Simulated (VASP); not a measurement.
# CClF₃: screened Coulomb integrals of an active space by constrained RPA

CClF₃, molecule in box, 5 atoms in the cell. PBE, constrained RPA for the effective Coulomb interaction; PAW potentials F_GW, C_GW, Cl_GW (PBE set).

Target states: HOMO-1 to LUMO+1; Empty bands asked for: 150; Cutoff of the response function (eV): 100.

## Input

INCAR.step1:
```
SYSTEM = CClF3
ENCUT = 420
PREC = Accurate
ISMEAR = -1
SIGMA = 0.02
LASPH = .TRUE.
EDIFF = 1E-7
GGA = PE
ALGO = Normal
NELM = 150
LWAVE = .TRUE.
LCHARG = .FALSE.
```

INCAR.step2, as INCAR.step1 but for:
```
- ALGO = Normal
- NELM = 150
+ ALGO = Exact
+ NELM = 1
+ NBANDS = 166
+ LOPTICS = .TRUE.
```

INCAR.step3:
```
ENCUT = 420
PREC = Accurate
ISMEAR = -1
SIGMA = 0.02
LASPH = True
GGA = PE
ALGO = CRPA
NBANDS = 168
ENCUTGW = 100
PRECFOCK = Fast
LOCALIZED_BASIS = BLOCH
LWAVE = False
LCHARG = False
NCRPA_BANDS = 15 16 17 18
NTARGET_STATES = 15 16 17 18
```

KPOINTS:
```
k-points
0
Gamma
  1 1 1
```

POSCAR:
```
CClF3
1.0
    7.5600000000      0.0000000000      0.0000000000
    0.0000000000      7.9600000000      0.0000000000
    0.0000000000      0.0000000000      7.5800000000
F C Cl
3 1 1
Direct
    0.5572288400      0.4732349200      0.6374736100
    0.3636706300      0.4112123200      0.4404815400
    0.6363293700      0.3453329200      0.4007190000
    0.5286706300      0.4604711100      0.4659696600
    0.5655092700      0.6546670800      0.3625263900
```

Commands (each step's output is kept before the next begins):
```
cat potpaw_PBE.64/F_GW/POTCAR potpaw_PBE.64/C_GW/POTCAR potpaw_PBE.64/Cl_GW/POTCAR > POTCAR
cp INCAR.step1 INCAR
mpirun -np 4 vasp_std > vasp.out
cp INCAR.step2 INCAR
mpirun -np 4 vasp_std > vasp.out
cp INCAR.step3 INCAR
mpirun -np 4 vasp_std > vasp.out
```

## Result

- Screened U within a state, mean (eV): 7.85
- Screened U' between states, mean (eV): 6.56
- Screened J (eV): 0.34
- Bare U within a state, mean (eV): 10.27
- Bare U' between states, mean (eV): 8.24
- Bare J (eV): 0.49

Target levels:

| Energy (eV) | Occupation |
|---|---|
| -7.42 | 1.00 |
| -7.42 | 1.00 |
| -0.36 | 0.00 |
| 0.09 | 0.00 |

Screened density-density integrals (eV):

| State | 1 | 2 | 3 | 4 |
|---|---|---|---|---|
| 1 | 9.67 | 8.58 | 7.15 | 5.56 |
| 2 | 8.58 | 9.68 | 7.15 | 5.56 |
| 3 | 7.15 | 7.15 | 7.00 | 5.38 |
| 4 | 5.56 | 5.56 | 5.38 | 5.03 |

Screened exchange integrals (eV):

| State | 1 | 2 | 3 | 4 |
|---|---|---|---|---|
| 1 | 9.67 | 0.55 | 0.32 | 0.11 |
| 2 | 0.55 | 9.68 | 0.31 | 0.11 |
| 3 | 0.32 | 0.31 | 7.00 | 0.65 |
| 4 | 0.11 | 0.11 | 0.65 | 5.03 |

Limits: the cutoff lies under the usual one of these potentials, so the numbers hold a basis-set error; the periodic box is only 7.56 Å wide at its narrowest and no larger one was tried.

VASP 6.6.1 took 547 s on 4 cores (AMD EPYC 9R45 (Zen 5)), a shared host.
